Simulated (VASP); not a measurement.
A convergence study with VASP on Re (hcp): a few settings are varied, all else stays as given below, so the limit is that of these other settings.

```
CELL_PARAMETERS angstrom
      1.38000    -2.39023     0.00000
      1.38000     2.39023     0.00000
      0.00000     0.00000     4.46000
ATOMIC_POSITIONS crystal
  Re 0.33333 0.66667 0.25000
  Re 0.66667 0.33333 0.75000
```

Calculation: LDA (Ceperley-Alder, Perdew-Zunger), VASP's LDA PAW potentials (set 64) (plane waves; VASP). The last row used: 550 eV cut-off, 23×23×12 Γ-centred mesh, second-order Methfessel-Paxton smearing of 0.40 eV, potentials Re.

```csv
setting,E (eV/atom),pressure (GPa),irreducible k-points
"ISMEAR = -1, SIGMA = 0.01, 8×8×4 mesh",-13.7407,-8.18,30
"ISMEAR = -1, SIGMA = 0.2, 8×8×4 mesh",-13.7477,-7.88,30
"ISMEAR = 0, SIGMA = 0.01, 8×8×4 mesh",-13.7406,-8.08,30
"ISMEAR = 0, SIGMA = 0.2, 8×8×4 mesh",…,…,30
"ISMEAR = 1, SIGMA = 0.01, 8×8×4 mesh",-13.7406,-8.01,30
"ISMEAR = 1, SIGMA = 0.2, 8×8×4 mesh",-13.7401,-8.33,30
"ISMEAR = 2, SIGMA = 0.01, 8×8×4 mesh",-13.7406,-8.01,30
"ISMEAR = 2, SIGMA = 0.2, 8×8×4 mesh",-13.7403,-8.32,30
"ISMEAR = -1, SIGMA = 0.05, 17×17×9 mesh",-13.7569,-8.73,165
"ISMEAR = -1, SIGMA = 0.2, 17×17×9 mesh",-13.7548,-8.02,165
"ISMEAR = 0, SIGMA = 0.05, 17×17×9 mesh",-13.7571,-8.79,165
"ISMEAR = 0, SIGMA = 0.2, 17×17×9 mesh",…,…,165
"ISMEAR = 1, SIGMA = 0.05, 17×17×9 mesh",-13.7570,-8.80,165
"ISMEAR = 1, SIGMA = 0.2, 17×17×9 mesh",-13.7570,-8.78,165
"ISMEAR = 2, SIGMA = 0.05, 17×17×9 mesh",-13.7570,-8.80,165
"ISMEAR = 2, SIGMA = 0.2, 17×17×9 mesh",-13.7570,-8.78,165
"ISMEAR = -1, SIGMA = 0.05, 23×23×12 mesh",-13.7561,-8.77,392
"ISMEAR = -1, SIGMA = 0.4, 23×23×12 mesh",-13.7527,-5.62,392
"ISMEAR = 0, SIGMA = 0.05, 23×23×12 mesh",-13.7561,-8.81,392
"ISMEAR = 0, SIGMA = 0.4, 23×23×12 mesh",-13.7554,-8.35,392
"ISMEAR = 1, SIGMA = 0.05, 23×23×12 mesh",-13.7561,-8.81,392
"ISMEAR = 1, SIGMA = 0.4, 23×23×12 mesh",-13.7562,-8.83,392
"ISMEAR = 2, SIGMA = 0.05, 23×23×12 mesh",-13.7561,-8.81,392
"ISMEAR = 2, SIGMA = 0.4, 23×23×12 mesh",-13.7561,-8.81,392
```

Problem. Complete the blanks.

Solution. 
- ISMEAR = 0, SIGMA = 0.2, 8×8×4 mesh, E (eV/atom): -13.7411
- ISMEAR = 0, SIGMA = 0.2, 8×8×4 mesh, pressure (GPa): -8.27
- ISMEAR = 0, SIGMA = 0.2, 17×17×9 mesh, E (eV/atom): -13.7566
- ISMEAR = 0, SIGMA = 0.2, 17×17×9 mesh, pressure (GPa): -8.67

Left out are rungs that failed or repeat a setting and relaxations that didn't move; long series are thinned to 24 rows.

The compound is Re in the hcp structure. The cell was not relaxed at this level.
